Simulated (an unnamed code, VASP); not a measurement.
## WSO (2H-WOS bilayer, AA): VASP beside the unnamed code

One calculation is typed for both programs; each brings its own data sets. How far apart do they land? The cell is taken from a series of runs on this material, whose earlier steps may have relaxed, scaled, displaced or heated it; both programs get it as it stands.

Program: the unnamed code. Level of theory: plane waves, with VASP 6.6.1 beside it; r2SCAN with D4. Results are calculated unless marked as measured.

## 1. Set-up

The cell holds 6 atoms: 2 S, 2 W and 2 O. Cell: a = 2.986 Å, b = 2.986 Å, c = 26.907 Å, α = 90.0°, β = 90.0°, γ = 120.0°. Vacuum lies along c.

## 2. VASP: single point, r2SCAN with D4

A single point takes one fixed geometry, so differences don't come from the geometry; what else differs is listed under the comparison.

Lines of VASP's logs that name or quote its potential files are left out.

INCAR reads:

```
SYSTEM = WSO
PREC = Accurate
ENCUT = 580
EDIFF = 1E-06
NELM = 300
ISMEAR = -1
SIGMA = 0.05
LREAL = .FALSE.
ALGO = Normal
METAGGA = R2SCAN
IVDW = 13
VDW_S6 = 1
VDW_S8 = 0.6018749
VDW_A1 = 0.51559235
VDW_A2 = 5.77342911
LASPH = .TRUE.
NBANDS = 24
LORBIT = 11
LWAVE = .FALSE.
LCHARG = .FALSE.
ISIF = 2
LDIPOL = .TRUE.
IDIPOL = 3
DIPOL = 0.5 0.5 0.503
LVHAR = .TRUE.
GGA_COMPAT = .FALSE.
EFERMI = MIDGAP
NELMDL = -8
LMIXTAU = .TRUE.
KPAR = 2
AMIX = 0.1
BMIX = 1E-04
```

POSCAR reads:

```
WSO
1.0
    2.9861847617      0.0000000000      0.0000000000
   -1.4930923809      2.5861118640      0.0000000000
    0.0000000000      0.0000000000     26.9071145233
S W O
2 2 2
Direct
    0.3333333333      0.6666666667      0.3344840262
    0.3333333333      0.6666666667      0.5622363602
    1.0000000000      0.0000000000      0.3948375392
    1.0000000000      0.0000000000      0.6226006356
    0.3333333333      0.6666666667      0.4377633092
    0.3333333333      0.6666666667      0.6655159738
```

KPOINTS reads:

```
Automatic mesh
0
Gamma
18 18 1
0 0 0
```

PAW data sets: S, W and O (PBE family, release 64).

Run with:

```bash
mpirun -np 2 vasp_std
```

Numbers of over 12 decimals in the logs are rounded to 6 here.

Log:

```text
[banner, memory and clock lines left out]
running    2 mpi-ranks, on    1 nodes
 distrk:  each k-point on    1 cores,    2 groups
 distr:  one band on    1 cores,    1 groups

 POSCAR found type information on POSCAR S W O
 POSCAR found :  3 types and       6 ions
|                                                                             |
|               ----> ADVICE to this user running VASP <----                  |
|                                                                             |
|     You enforced a specific xc type in the INCAR file but a different       |
|     [... a line on the potential file left out ...]
|     I HOPE YOU KNOW WHAT YOU ARE DOING!                                     |
|                                                                             |

 LDA part: xc-table for (None), standard interpolation
 POSCAR, INCAR and KPOINTS ok, starting setup
 FFT: planning ... GRIDC
 FFT: planning ... GRID_SOFT
 FFT: planning ... GRID
 WAVECAR not read
 entering main loop
       N       E                     dE             d eps       ncg     rms          rms(c)
DAV:   1     0.220756797206E+03    0.22076E+03   -0.16204E+04  1784   0.135E+03
DAV:   2    -0.113543822256E+03   -0.33430E+03   -0.32371E+03  2608   0.306E+02
DAV:   3    -0.150113237543E+03   -0.36569E+02   -0.36299E+02  2328   0.110E+02
DAV:   4    -0.151023700359E+03   -0.91046E+00   -0.90699E+00  2424   0.187E+01
DAV:   5    -0.151047347162E+03   -0.23647E-01   -0.23628E-01  2248   0.280E+00
DAV:   6    -0.151048435228E+03   -0.10881E-02   -0.10878E-02  2600   0.568E-01
DAV:   7    -0.151048470426E+03   -0.35197E-04   -0.35196E-04  2272   0.914E-02
DAV:   8    -0.151048472345E+03   -0.19198E-05   -0.19197E-05  2248   0.187E-02    0.442E+01
DAV:   9    -0.141826291718E+03    0.92222E+01   -0.28340E+00  2880   0.139E+01    0.363E+01
DAV:  10    -0.138183751108E+03    0.36425E+01   -0.23451E+01  2776   0.342E+01    0.180E+01
DAV:  11    -0.137321763786E+03    0.86199E+00   -0.38295E+01  2272   0.139E+01    0.158E+01
DAV:  12    -0.137805798540E+03   -0.48403E+00   -0.10397E+00  2208   0.670E+00    0.989E+00
DAV:  13    -0.139347479000E+03   -0.15417E+01   -0.48653E+00  2728   0.102E+01    0.638E+00
DAV:  14    -0.139169922262E+03    0.17756E+00   -0.22970E+00  2280   0.674E+00    0.263E+00
[...]
DAV:  27    -0.138929207796E+03    0.34482E-03   -0.55910E-04  2656   0.229E-01    0.213E-02
DAV:  28    -0.138929242771E+03   -0.34976E-04   -0.20315E-04  2104   0.923E-02    0.204E-02
DAV:  29    -0.138929273163E+03   -0.30392E-04   -0.10555E-05  2472   0.221E-02    0.177E-02
DAV:  30    -0.138929283407E+03   -0.10243E-04   -0.32065E-05  2544   0.548E-02    0.202E-02
DAV:  31    -0.138929280947E+03    0.24598E-05   -0.18810E-05  2384   0.454E-02    0.108E-02
DAV:  32    -0.138929285455E+03   -0.45083E-05   -0.93039E-06  2432   0.266E-02    0.107E-02
DAV:  33    -0.138929278648E+03    0.68072E-05   -0.50069E-06  2336   0.204E-02    0.715E-03
DAV:  34    -0.138929279317E+03   -0.66907E-06   -0.11826E-06  1792   0.102E-02
   1 F= -.13952706E+03 E0= -.13952608E+03  d E =-.197157E-02
```

Hardware: 2 MPI ranks of Intel Xeon Platinum 8259CL at 2.50GHz (Skylake/Cascade Lake), shared host.

From OUTCAR (step 2):

```text
ion  position               nearest neighbor table
   1  0.333  0.667  0.334-   3 2.37   3 2.37   3 2.37
   2  0.333  0.667  0.562-   4 2.37   4 2.37   4 2.37
   3  0.000  0.000  0.395-   5 2.08   5 2.08   5 2.08   1 2.37   1 2.37   1 2.37
   4  0.000  0.000  0.623-   6 2.08   6 2.08   6 2.08   2 2.37   2 2.37   2 2.37
   5  0.333  0.667  0.438-   3 2.08   3 2.08   3 2.08
   6  0.333  0.667  0.666-   4 2.08   4 2.08   4 2.08

  LATTYP: Found a hexagonal cell.
 ALAT       =     2.9861847617
 C/A-ratio  =     9.0105323918

 Subroutine GETGRP returns: Found  6 space group operations
 (whereof  6 operations were pure point group operations)

The static configuration has the point symmetry C_3v.

 Found     37 irreducible k-points:

   k-points           NKPTS =     37   k-points in BZ     NKDIM =     37   number of bands    NBANDS=     24

   dimension x,y,z NGX =    24 NGY =   24 NGZ =  216
   dimension x,y,z NGXF=    48 NGYF=   48 NGZF=  432

   ENCUT  =  580.0 eV  42.63 Ry    6.53 a.u.   5.86  5.86 52.84*2*pi/ulx,y,z

   NELECT =      36.0000    total number of electrons

 k-points in reciprocal lattice and weights: Automatic mesh
   0.00000000  0.00000000  0.00000000       0.003
   0.05555556  0.00000000  0.00000000       0.019
   0.11111111  0.00000000  0.00000000       0.019
   0.16666667  0.00000000  0.00000000       0.019
   0.22222222  0.00000000  0.00000000       0.019
   0.27777778  0.00000000  0.00000000       0.019
   0.33333333  0.00000000  0.00000000       0.019
   0.38888889  0.00000000  0.00000000       0.019
   0.44444444  0.00000000  0.00000000       0.019
[...]
0.33333333  0.27777778  0.00000000       0.037
   0.33333333  0.33333333  0.00000000       0.006

 dipolmoment           0.000000      0.000000      0.142124 electrons x Angstroem

 average (electrostatic) potential at core
       1 -97.0283       2 -95.4832       3 -54.0468       4 -52.5207       5 -81.5493
       6 -80.0001

 E-fermi :  -0.1989

 k-point     1 :       0.0000    0.0000    0.0000
  band No.  band energies     occupation
    ...
     14      -3.9431      2.00000
     15      -2.6587      2.00000
     16      -2.6587      2.00000
     17      -1.7887      2.00000
     18      -0.2368      1.36136
     19       0.7570      0.00000
     20       0.7570      0.00000
     21       1.2996      0.00000
     22       1.2996      0.00000
     23       2.3007      0.00000
    ...

 k-point     2 :       0.0556    0.0000    0.0000
  band No.  band energies     occupation
    ...
     14      -3.9340      2.00000
     15      -2.7803      2.00000
     16      -2.7137      2.00000
     17      -1.8456      2.00000
     18      -0.3027      1.77717
     19       0.7050      0.00000
     20       0.7582      0.00000
     21       1.2112      0.00000
     22       1.3686      0.00000
     23       2.2450      0.00000
    ...

 k-point     3 :       0.1111    0.0000    0.0000
  band No.  band energies     occupation
    ...
     14      -3.9993      2.00000
     15      -3.0414      2.00000
     16      -2.8483      2.00000
     17      -2.0460      2.00000
     18      -0.5161      1.99649
     19       0.5941      0.00000
     20       0.7351      0.00000
     21       1.0602      0.00000
     22       1.5863      0.00000
     23       2.1428      0.00000
    ...

  DFT-D4 for vdW energy calculation

  Edisp (eV):   -0.59778

  Total      -0.19873    -0.19873    -0.05332     0.00000    -0.00000     0.00000
  in kB      -1.53231    -1.53231    -0.41112     0.00000    -0.00000     0.00000
  external pressure =       -1.16 kB  Pullay stress =        0.00 kB

  energy-cutoff  :      580.00
  volume of cell :      207.79
      direct lattice vectors                 reciprocal lattice vectors
     2.986184762  0.000000000  0.000000000     0.334875461  0.193340438  0.000000000
    -1.493092381  2.586111864  0.000000000     0.000000000  0.386680876  0.000000000
     0.000000000  0.000000000 26.907114523     0.000000000  0.000000000  0.037164892

 POSITION                                       TOTAL-FORCE (eV/Angst)
 -----------------------------------------------------------------------------------
     -0.00000      1.72407      9.00000         0.000000     -0.000000      0.060756
     -0.00000      1.72407     15.12816         0.000000     -0.000000      0.057046
      0.00000      0.00000     10.62394         0.000000     -0.000000     -0.166085
      0.00000      0.00000     16.75239        -0.000000     -0.000000     -0.147214
     -0.00000      1.72407     11.77895        -0.000000     -0.000000      0.106133
     -0.00000      1.72407     17.90711        -0.000000      0.000000      0.089365
 -----------------------------------------------------------------------------------
    total drift:                                0.000001     -0.000000     -0.002130

  FREE ENERGIE OF THE ION-ELECTRON SYSTEM (eV)
  ---------------------------------------------------
  free  energy   TOTEN  =      -139.5270625145 eV

  energy  without entropy=     -139.5250909415  energy(sigma->0) =     -139.52607673

 vacuum level on the upper side and lower side of the slab         6.434         3.108

 total charge
# of ion       s       p       d       tot
------------------------------------------
    1        1.357   2.409   0.000   3.767
    2        1.359   2.407   0.000   3.766
    3        0.553   0.793   4.264   5.610
    4        0.554   0.793   4.260   5.607
    5        1.578   3.435   0.000   5.013
    6        1.577   3.435   0.000   5.012
--------------------------------------------------
tot          6.978  13.273   8.524  28.775

[... 3 further parts left out ...]
```

The gap is under twice the smearing width, so the edge states are partly filled and the run can't tell a small gap from a semimetal.

(Part 1 of 2 ends here.)

[Lines on the potential files, build, host, timing and source positions are cut from VASP's logs without a mark.]

[Logs are printed without paths, hosts, clocks, repeated set-up lines and the standing remarks that a program may print on its own settings, such as how far it seeks lower states.]

[Hosts, paths, dates, database ids (printed as entryN), source tags and the programs' standing remarks are cut or masked in the printed files.]

[VASP runs that did not converge can be left out without a line of their own.]
